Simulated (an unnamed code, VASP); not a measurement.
# SiGe in two plane-wave programs

Aim: how closely do two programs agree when they are given the same cell, functional and k mesh? The cell is generated by rule, not measured, and may not be a known phase. The cell is taken from a series of runs on this material, whose earlier steps may have relaxed or scaled it; both programs get it as it stands.

Calculated with the unnamed code; plane waves, with VASP 6.6.1 beside it; single point at r2SCAN.

The structure was built from a prototype and need not be the compound's stable phase.

### 1. Starting point

The structure is hexagonal, space group P6_3/mmc (No. 194). The conventional cell has a = 4.217 Å, b = 4.217 Å, c = 5.416 Å, α = 90.00°, β = 90.00°, γ = 120.00°. Nearest to Ge lie 5 Si at 2.43 to 2.71 Å. Si has 5 Ge at 2.43 to 2.71 Å nearest. Farther neighbours are not listed.

Structure file:

```xyz
8
Lattice="-4.2174 0.0000 0.0000 0.0000 0.0000 -5.4161 0.0000 -7.3048 0.0000" Properties=species:S:1:pos:R:3 pbc="T T T"
Ge   -2.1087   -1.2175   -4.0621
Ge   -4.2174   -4.8699   -4.0621
Ge   -4.2174   -2.4349   -1.3540
Ge   -2.1087   -6.0873   -1.3540
Si   -4.2174   -2.4349   -4.0621
Si   -2.1087   -6.0873   -4.0621
Si   -2.1087   -1.2175   -1.3540
Si   -4.2174   -4.8699   -1.3540
```

### 2. VASP: single point, r2SCAN

A single point gives forces, pressure and levels at one fixed geometry, so differences don't come from the geometry; what else differs is listed under the comparison.

Lines of VASP's logs that name or quote its potential files are left out.

The input, INCAR:

```
SYSTEM = SiGe
PREC = Accurate
ENCUT = 550
EDIFF = 1E-06
NELM = 120
ISMEAR = 1
SIGMA = 0.2
LREAL = .FALSE.
ALGO = Normal
METAGGA = R2SCAN
LASPH = .TRUE.
NBANDS = 44
LORBIT = 11
LWAVE = .FALSE.
LCHARG = .FALSE.
ISIF = 2
GGA_COMPAT = .FALSE.
LMIXTAU = .TRUE.
KPAR = 2
```

The input, POSCAR:

```
SiGe
1.0
   -4.2174392190      0.0000030808      0.0000000000
    0.0000000000      0.0000000000     -5.4161343387
   -0.0000053361     -7.3048190051      0.0000000000
Ge Si
4 4
Direct
    0.4999999999      0.7500000000      0.1666666667
    0.9999999999      0.7500000000      0.6666666667
    0.9999999999      0.2500000000      0.3333333333
    0.4999999999      0.2500000000      0.8333333333
    0.9999999999      0.7500000000      0.3333333333
    0.4999999999      0.7500000000      0.8333333333
    0.4999999999      0.2500000000      0.1666666667
    0.9999999999      0.2500000000      0.6666666667
```

The input, KPOINTS:

```
Automatic mesh
0
Gamma
8 8 6
0 0 0
```

Potentials, in the order of the species: Ge_d and Si (PBE family, release 64).

Started as:

```bash
mpirun -np 2 vasp_std
```

Numbers of over 12 decimals in the logs are rounded to 6 here.

Log:

```text
[banner, memory and clock lines left out]
running    2 mpi-ranks, on    1 nodes
 distrk:  each k-point on    1 cores,    2 groups
 distr:  one band on    1 cores,    1 groups

 POSCAR found type information on POSCAR GeSi
 POSCAR found :  2 types and       8 ions
|                                                                             |
|               ----> ADVICE to this user running VASP <----                  |
|                                                                             |
|     You enforced a specific xc type in the INCAR file but a different       |
|     [... a line on the potential file left out ...]
|     I HOPE YOU KNOW WHAT YOU ARE DOING!                                     |
|                                                                             |

 LDA part: xc-table for (None), standard interpolation
 POSCAR, INCAR and KPOINTS ok, starting setup
 FFT: planning ... GRIDC
 FFT: planning ... GRID_SOFT
 FFT: planning ... GRID
 WAVECAR not read
 entering main loop
       N       E                     dE             d eps       ncg     rms          rms(c)
DAV:   1     0.712415647427E+03    0.71242E+03   -0.35808E+04 10668   0.378E+03
DAV:   2     0.481079426538E+02   -0.66431E+03   -0.64608E+03  8800   0.990E+02
DAV:   3    -0.853733549593E+02   -0.13348E+03   -0.13040E+03  9840   0.228E+02
DAV:   4    -0.945916404182E+02   -0.92183E+01   -0.90957E+01 10764   0.654E+01
DAV:   5    -0.948313731246E+02   -0.23973E+00   -0.23914E+00 10108   0.116E+01    0.808E+00
DAV:   6    -0.910900363550E+02    0.37413E+01   -0.78208E-01  9680   0.102E+01    0.495E+00
DAV:   7    -0.827885935096E+02    0.83014E+01   -0.20406E+00  9476   0.817E+00    0.110E+00
DAV:   8    -0.856038703321E+02   -0.28153E+01   -0.77288E-01  9192   0.507E+00    0.573E-01
DAV:   9    -0.861322269803E+02   -0.52836E+00   -0.12310E-01  9744   0.159E+00    0.316E-01
DAV:  10    -0.868386298901E+02   -0.70640E+00   -0.64890E-01  9012   0.365E+00    0.353E-01
DAV:  11    -0.868557835534E+02   -0.17154E-01   -0.51438E-02  9216   0.126E+00    0.262E-01
DAV:  12    -0.868484771033E+02    0.73065E-02   -0.45471E-03 10060   0.365E-01    0.172E-01
DAV:  13    -0.868535873191E+02   -0.51102E-02   -0.13589E-02  9160   0.578E-01    0.746E-02
DAV:  14    -0.868592715403E+02   -0.56842E-02   -0.31438E-03  9068   0.305E-01    0.632E-02
DAV:  15    -0.868594246611E+02   -0.15312E-03   -0.54754E-05 10668   0.439E-02    0.591E-02
DAV:  16    -0.868608173566E+02   -0.13927E-02   -0.54619E-04  9288   0.115E-01    0.462E-02
DAV:  17    -0.868614611946E+02   -0.64384E-03   -0.56117E-04  9452   0.129E-01    0.172E-02
DAV:  18    -0.868614268720E+02    0.34323E-04   -0.12373E-04  9888   0.578E-02    0.197E-02
DAV:  19    -0.868614408541E+02   -0.13982E-04   -0.83539E-05  9116   0.554E-02    0.762E-03
DAV:  20    -0.868614604029E+02   -0.19549E-04   -0.17126E-05  7828   0.248E-02    0.393E-03
DAV:  21    -0.868615381133E+02   -0.77710E-04   -0.46011E-05  7448   0.314E-02    0.682E-04
DAV:  22    -0.868615376479E+02    0.46543E-06   -0.12709E-06  6920   0.681E-03
   1 F= -.86861538E+02 E0= -.86860830E+02  d E =-.212159E-02
```

Parts of OUTCAR (step 2):

```text
ion  position               nearest neighbor table
   1  0.500  0.750  0.167-   5 2.43   5 2.43   6 2.43   7 2.71   7 2.71
   2  1.000  0.750  0.667-   6 2.43   6 2.43   5 2.43   8 2.71   8 2.71
   3  1.000  0.250  0.333-   7 2.43   7 2.43   8 2.43   5 2.71   5 2.71
   4  0.500  0.250  0.833-   8 2.43   8 2.43   7 2.43   6 2.71   6 2.71
   5  1.000  0.750  0.333-   1 2.43   1 2.43   2 2.43   3 2.71   3 2.71
   6  0.500  0.750  0.833-   2 2.43   2 2.43   1 2.43   4 2.71   4 2.71
   7  0.500  0.250  0.167-   3 2.43   3 2.43   4 2.43   1 2.71   1 2.71
   8  1.000  0.250  0.667-   4 2.43   4 2.43   3 2.43   2 2.71   2 2.71

  LATTYP: Found a simple orthorhombic cell.
 ALAT       =     4.2174392190
 B/A-ratio  =     1.2842234487
 C/A-ratio  =     1.7320508076

 Subroutine GETGRP returns: Found  8 space group operations
 (whereof  4 operations were pure point group operations)

The static configuration has the point symmetry C_2h.
 The point group associated with its full space group is D_2h.

 Found    100 irreducible k-points:

   k-points           NKPTS =    100   k-points in BZ     NKDIM =    100   number of bands    NBANDS=     44

   dimension x,y,z NGX =    32 NGY =   42 NGZ =   56
   dimension x,y,z NGXF=    64 NGYF=   84 NGZF=  112

   ENCUT  =  550.0 eV  40.42 Ry    6.36 a.u.   8.06 10.36 13.97*2*pi/ulx,y,z

   NELECT =      72.0000    total number of electrons

 k-points in reciprocal lattice and weights: Automatic mesh
   0.00000000  0.00000000  0.00000000       0.003
   0.12500000  0.00000000  0.00000000       0.005
   0.25000000  0.00000000  0.00000000       0.005
   0.37500000  0.00000000  0.00000000       0.005
   0.50000000  0.00000000  0.00000000       0.003
   0.00000000  0.12500000  0.00000000       0.005
   0.12500000  0.12500000  0.00000000       0.010
   0.25000000  0.12500000  0.00000000       0.010
   0.37500000  0.12500000  0.00000000       0.010
[...]
0.37500000  0.50000000  0.50000000       0.005
   0.50000000  0.50000000  0.50000000       0.003

 average (electrostatic) potential at core
       1 -78.5622       2 -78.5622       3 -78.5622       4 -78.5622       5 -87.1889
       6 -87.1889       7 -87.1889       8 -87.1889

 E-fermi :   5.4625

 k-point     1 :       0.0000    0.0000    0.0000
  band No.  band energies     occupation
    ...
     33       2.8852      2.00000
     34       4.1088      2.00000
     35       4.2068      2.00000
     36       5.2746      2.03539
     37       5.2769      2.03185
     38       6.4982     -0.00000
     39       7.0820     -0.00000
     40       7.0840     -0.00000
     41       7.3609     -0.00000
     42       8.3141     -0.00000
    ...

 k-point     2 :       0.1250    0.0000    0.0000
  band No.  band energies     occupation
    ...
     33       3.6363      2.00000
     34       3.8311      2.00000
     35       4.2479      2.00000
     36       5.0863      2.02302
     37       5.2499      2.06102
     38       6.0774     -0.00012
     39       6.9893     -0.00000
     40       7.5732     -0.00000
     41       8.2613     -0.00000
     42       9.1869     -0.00000
    ...

 k-point     3 :       0.2500    0.0000    0.0000
  band No.  band energies     occupation
    ...
     33       2.7348      2.00000
     34       3.0180      2.00000
     35       4.5671      2.00000
     36       5.0132      2.00666
     37       5.1199      2.03595
     38       7.0139     -0.00000
     39       7.2602     -0.00000
     40       8.6219     -0.00000
     41       9.0646     -0.00000
     42       9.2509     -0.00000
    ...

  Total        0.1120046      0.2815919     -0.2218715      0.0000001      0.0000000      0.0000000
  in kB        1.0754714      2.7038530     -2.1304156      0.0000012      0.0000000      0.0000000
  external PRESSURE =       0.5496363 kB  Pullay stress =       0.0000000 kB

  energy-cutoff  :      550.00
  volume of cell :      166.86
      direct lattice vectors                 reciprocal lattice vectors
    -4.217439219  0.000003081  0.000000000    -0.237110708  0.000000173  0.000000000
     0.000000000  0.000000000 -5.416134339     0.000000000  0.000000000 -0.184633530
    -0.000005336 -7.304819005  0.000000000    -0.000000100 -0.136895931  0.000000000

 POSITION                                       TOTAL-FORCE (eV/Angst)
 -----------------------------------------------------------------------------------
     -2.10872     -1.21747     -4.06210         0.000000      0.010332      0.000000
     -4.21744     -4.86988     -4.06210         0.000000      0.010332      0.000000
     -4.21744     -2.43494     -1.35403        -0.000000     -0.010332     -0.000000
     -2.10872     -6.08735     -1.35403        -0.000000     -0.010332      0.000000
     -4.21744     -2.43494     -4.06210        -0.000000     -0.009980     -0.000000
     -2.10872     -6.08735     -4.06210        -0.000000     -0.009980     -0.000000
     -2.10872     -1.21747     -1.35403         0.000000      0.009980     -0.000000
     -4.21744     -4.86988     -1.35403         0.000000      0.009980     -0.000000
 -----------------------------------------------------------------------------------
    total drift:                               -0.000001      0.000000     -0.000000

  FREE ENERGIE OF THE ION-ELECTRON SYSTEM (eV)
  ---------------------------------------------------
  free  energy   TOTEN  =       -86.8615376479 eV

  energy  without entropy=      -86.8594160563  energy(sigma->0) =      -86.86083045

 total charge
# of ion       s       p       d       tot
------------------------------------------
    1        1.139   1.226  10.034  12.400
    2        1.139   1.226  10.034  12.400
    3        1.139   1.226  10.034  12.400
    4        1.139   1.226  10.034  12.400
    5        0.803   0.814   0.000   1.617
    6        0.803   0.814   0.000   1.617
    7        0.803   0.814   0.000   1.617
    8        0.803   0.814   0.000   1.617
--------------------------------------------------
tot          7.768   8.161  40.138  56.067

[... 3 further parts left out ...]
```

The PAW data sets were made with PBE, which is usual practice but a small mismatch for other functionals.

### 3. The unnamed code: single point, r2SCAN

The unnamed code runs on its default PAW (the set named soft_2) files.

The same cell, functional, mesh and smearing now go to the unnamed code, which takes its cutoff from its data sets.

The input, input.yaml:

```yaml
crystal:
  lattice:
    - [-4.217439219, 3.0808e-06, 0.0]
    - [0.0, 0.0, -5.4161343387]
    - [-5.3361e-06, -7.3048190051, 0.0]
  atoms:
    - { symbol: Ge, position: [0.5, 0.75, 0.1666666667] }
    - { symbol: Ge, position: [0.0, 0.75, 0.6666666667] }
    - { symbol: Ge, position: [0.0, 0.25, 0.3333333333] }
    - { symbol: Ge, position: [0.5, 0.25, 0.8333333333] }
    - { symbol: Si, position: [0.0, 0.75, 0.3333333333] }
    - { symbol: Si, position: [0.5, 0.75, 0.8333333333] }
    - { symbol: Si, position: [0.5, 0.25, 0.1666666667] }
    - { symbol: Si, position: [0.0, 0.25, 0.6666666667] }
kpoints:
  mp_grid: { grid: [8, 8, 6] }
hamiltonian:
  xc: r2scan
scf:
  occupations: { method: methfessel_paxton, width: 0.2 }
output:
  forces: true
  stress: true
  eigenvalues: true
```

Started as:

```bash
dft run input.yaml --threads 4 --pin off --max-ram 7168MiB --backend cpu --events-out ev --progress --plain --runs-dir out
```

Log:

```text
Engine: dft, aarch64-unknown-linux-gnu
Pseudopotentials: kind: paw
Pseudopotential: Ge, paw, valence charge 14, recommended cutoff 500 eV (meta_gga), Ge.paw
Pseudopotential: Si, paw, valence charge 4, recommended cutoff 500 eV (meta_gga), Si.paw
Functional definition: r2SCAN
  parameter k0 = 0.174
  parameter k1 = 0.065
  parameter a1 = 4.9479
  exchange = r2scan_x(k0 = k0, k1 = k1, a1 = a1)
  correlation = r2scan_c
Crystal: 8 atoms, lattice volume = 166.858 Å³
Basis set: ecut = 500 eV, 4255 PW (Γ), exchange–correlation on 128×160×216 points (64 copies of the dense FFT grid, shifted against one another)
Bands: 44, of which v1, the nominal top of the filled ones, is band 36 counted from 1 (35 counted from 0)
Symmetry: 16 space group operations
Space group: P63/mmc (ITA 194), of the structure as read, at distance tolerance 5.5e-5 Å
k-points: 100 of 384
Non-local potential: Ge, projectors of the file, l = 0: 2, l = 1: 2, l = 2: 3, l = 3: 1
Non-local potential: Si, projectors of the file, l = 0: 2, l = 1: 2, l = 2: 2
PAW form: soft (Blöchl's): semilocal exchange-correlation on the pseudo side does not see the compensation charge
PAW frozen core: Ge, regenerated for the run's functional (the file was generated under x = pbe(κ = 0.804, μ = 0.219515), c = pbe(β = 0.066725))
PAW frozen core: Si, regenerated for the run's functional (the file was generated under x = pbe(κ = 0.804, μ = 0.219515), c = pbe(β = 0.066725))
PAW one-centre angular grid: Ge, 590 points (default); XC on 160 Gauss nodes
PAW one-centre angular grid: Si, 302 points (default); XC on 160 Gauss nodes
Initial density: superposition of atomic densities (neutral atoms: chi_scale 0, normalization atom), corrected by the library's trained network
Initial wavefunctions: pseudopotential atomic-orbital guess
Functional: x = r2scan, c = r2scan; τ floored in thin density (d = 2e-4 eV/Å³)
SCF iter   1: F=—  HF=-19764.142882 eV  |F-HF|=—  |Δ(HF+E_count)|=         —  Δρ=7.00e-3  dr2=8.16e-2  dr2_τ=1.91e-2  ethr=1.77e-3  ⟨swp⟩=7.3  Hψ=17732  notcnv=0
preconditioner: auto → LDOS  [metal: Δε(μ)=0.007 eV  Ē_g=8.131 eV  σ=0.200 eV  W_gap=0.03  n_scr=38 (ndim 8)  ℏωp=16.3 eV  f_vac=0.024  D(μ)=3.69/eV (n_scr^D=20)  β→1.0]
SCF iter   2: F=—  HF=-19764.203140 eV  |F-HF|=—  |Δ(HF+E_count)|=   6.03e-2  S|Δr|=    0.00e0  Δρ=4.51e-3  dr2=2.09e-2  dr2_τ=1.95e-4  ethr=1.13e-4  ⟨swp⟩=2.0  Hψ=9428  notcnv=0  defer=172
SCF iter   3: F=—  HF=-19764.176842 eV  |F-HF|=—  |Δ(HF+E_count)|=   2.63e-2  S|Δr|=    0.00e0  Δρ=1.00e-3  dr2=1.27e-3  dr2_τ=2.60e-5  ethr=2.91e-5  ⟨swp⟩=2.0  Hψ=7852  notcnv=0  defer=172
SCF iter   4: F=—  HF=-19764.176520 eV  |F-HF|=—  |Δ(HF+E_count)|=   3.23e-4  S|Δr|=    0.00e0  Δρ=2.30e-4  dr2=7.99e-5  dr2_τ=7.19e-7  ethr=1.77e-6  ⟨swp⟩=2.0  Hψ=7850  notcnv=0  defer=172
SCF iter   5: F=—  HF=-19764.176584 eV  |F-HF|=—  |Δ(HF+E_count)|=   6.42e-5  S|Δr|=    0.00e0  Δρ=2.92e-5  dr2=1.23e-6  dr2_τ=3.44e-8  ethr=1.11e-7  ⟨swp⟩=2.0  Hψ=7854  notcnv=0  defer=170
SCF iter   6: F=-19764.176585 eV  HF=-19764.176585 eV  |F-HF|=1.31e-8  |Δ(HF+E_count)|=   9.04e-7  S|Δr|=    0.00e0  Δρ=5.37e-6  dr2=7.22e-8  dr2_τ=1.35e-9  ethr=1.39e-10  ⟨swp⟩=10.2  Hψ=21729  notcnv=0
SCF 1 converged in 6 iterations: F = -19764.176585 eV  dr2 = 7.22e-8
  greatest PAW one-centre occupation: 0.998 electrons in one spin orbital (limit 2), on the Ge atom at site 3 (counted from 0), in its partial waves of l = 2
SCF converged after 6 iterations
Stability not checked: this state was not tested for a lower state beside it, because cold or Methfessel-Paxton smearing, or corrected tetrahedra, fill the levels in a way that the test cannot read (fill_not_monotonic; see scf.lower_state_search)
Free energy (F): -19764.176585 eV
Harris-Foulkes:  -19764.176585 eV  (|F-HF|=1.31e-8)
Internal energy: -19764.174402 eV  (E = F + TS)
E sigma→0 (E₀):  -19764.176039 eV
Entropy (-TS):   -0.002182 eV (-0.273 meV/atom)
Fermi energy:    7.608009 eV
--- Per-component energies (eV) ---
  E_band       = -630.260368
  E_kinetic    = 601.691949
  E_local      = -10534.854610  (includes V_loc(G=0)·N_el)
  E_nonlocal   = 1776.038636
  E_hartree    = 4638.463076
  E_xc         = -481.092372
  E_vxc        = -469.847566  (∫ρ·V_xc dr)
  E_paw        = -10209.137087  (= ΣΔE_a)
  E_vpaw       = -1303.895950  (= ΣTr[D̂ρ^β])
  E_aug_tail   = 0.000081  (compensation charges beyond the density's cutoff)
  E_vtau       = 23.680074  (kinetic-family band-sum trace: ∫τ·v_τ [+ j·A + Jᵃ·Aᵃ] dr)
  E_ewald      = -5550.635281
  E_core_change = -4.648795  (= ΣΔE_core)
  E_smearing   = -0.002182  (= −TS)
  E_closure    = -0.000000  (closes the sum)
  Σ components = -19764.176585   (vs F -19764.176585, Δ=0.00e0)
--- Forces (eV/Å), atoms counted from 1 ---
  atom   1  Ge     0.00000001     0.00702113     0.00000000
  atom   2  Ge     0.00000001     0.00702113     0.00000000
  atom   3  Ge    -0.00000001    -0.00702113    -0.00000000
  atom   4  Ge    -0.00000001    -0.00702113    -0.00000000
  atom   5  Si    -0.00000001    -0.00995957    -0.00000000
  atom   6  Si    -0.00000001    -0.00995957    -0.00000000
  atom   7  Si     0.00000001     0.00995957     0.00000000
  atom   8  Si     0.00000001     0.00995957     0.00000000
  max |Σ_I F_I| component: 2.78e-17 eV/Å
--- Stress (GPa, compression-positive) ---
        0.084032       0.000000       0.000000
        0.000000       0.250200       0.000000
       -0.000000       0.000000      -0.146651
  P = ⅓ Tr σ = 0.0625 GPa (0.625 kbar)
--- Band table (eV; the first three rows and the last of 100) ---
  k-point 0: bands = [... 32 lower, 5.0298, 6.2518, 6.3511, 7.4167, 7.4192, 8.6493, 9.2235, 9.2255, ... 4 higher]
  k-point 1: bands = [... 32 lower, 5.6451, 6.3103, 6.4075, 6.7278, 7.3077, 8.3905, 9.1734, 9.5002, ... 4 higher]
  k-point 2: bands = [... 32 lower, 6.0828, 6.4797, 6.4880, 6.5537, 7.0432, 7.7426, 9.3649, 10.2443, ... 4 higher]
  k-point 99: bands = [... 32 lower, 7.3575, 7.3575, 7.3575, 7.3575, 8.3717, 8.3717, 8.3717, 8.3717, ... 4 higher]
```

Run time: 16 s. Hardware: 4 threads of Arm Neoverse V2, shared host; peak memory 1.2 GiB.

Reading the cycles: dr2 is the Hartree energy of the density residual (eV), the measure of convergence; HF is the Harris–Foulkes estimate of the energy, which meets the free energy F at convergence.

The run ends at a pressure of 0.06 GPa, with forces up to 0.0100 eV/Å.

### 4. Differences

Known differences besides the PAW data sets themselves: VASP keeps PBE cores, the unnamed code makes them for the functional; the cutoff is 500 eV in the unnamed code and 550 eV in VASP. Total energies have different zeros and are not compared.

Compared:

```tsv
quantity	unnamed code	VASP	difference
pressure (GPa)	0.06	0.05	+0.01
```

At this near-relaxed geometry the largest component of a force difference is 3 meV/Å.

[end of part 1 of 2]

[Lines on the potential files, build, host, timing and source positions are cut from VASP's logs without a mark.]

[Logs are printed without paths, hosts, clocks, repeated set-up lines and the standing remarks that a program may print on its own settings, such as how far it seeks lower states.]

[Hosts, paths, dates, database ids (printed as entryN), source tags and the programs' standing remarks are cut or masked in the printed files.]
